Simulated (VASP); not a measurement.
Consider the following.

```
CELL_PARAMETERS angstrom
      5.83734     0.00000     0.00000
      0.00000     5.83734     0.00000
      0.00000     0.00000     5.83734
ATOMIC_POSITIONS crystal
  Cs 0.00000 0.00000 0.00000
  Sn 0.50000 0.50000 0.50000
  Br 0.50000 0.00000 0.50000
  Br 0.00000 0.50000 0.50000
  Br 0.50000 0.50000 0.00000
```

Computed with r2SCAN meta-GGA, VASP's PBE PAW potentials (set 64) (plane waves; VASP). Run with 400 eV cut-off, 5×5×5 Γ-centred mesh, tetrahedra with Blöchl corrections, potentials Cs_sv Sn_d Br.

Unless said otherwise, spin-orbit coupling is left out, though it shifts the bands of the heavy elements here.

Question: Give the energies of bands 13 to 25 at the high-symmetry points, in eV from the valence-band maximum.

Answer: 
```
band      Γ      X      M      R
----  -----  -----  -----  -----
13    -6.35  -7.61  -8.44  -9.13
14    -5.58  -5.49  -5.33  -4.10
15    -5.58  -5.49  -4.30  -4.10
16    -5.58  -3.97  -3.65  -4.10
17    -3.33  -3.50  -3.62  -3.64
18    -3.33  -3.50  -3.62  -3.64
19    -3.33  -3.46  -3.58  -2.82
20    -3.20  -3.32  -3.58  -2.82
21    -3.20  -3.32  -2.84  -2.82
22    -3.20  -2.16  -1.05   0.00
23     2.57   1.65   1.19   0.68
24     3.49   3.99   1.19   0.68
25     3.49   4.56   4.18   0.68
```

The gap is direct, 0.68 eV, from the valence maximum at R to the conduction minimum at R.

The structure comes from a computed database's CsSnBr3 entry (Pm-3m); how it stands against other phases isn't given here. It was relaxed first.
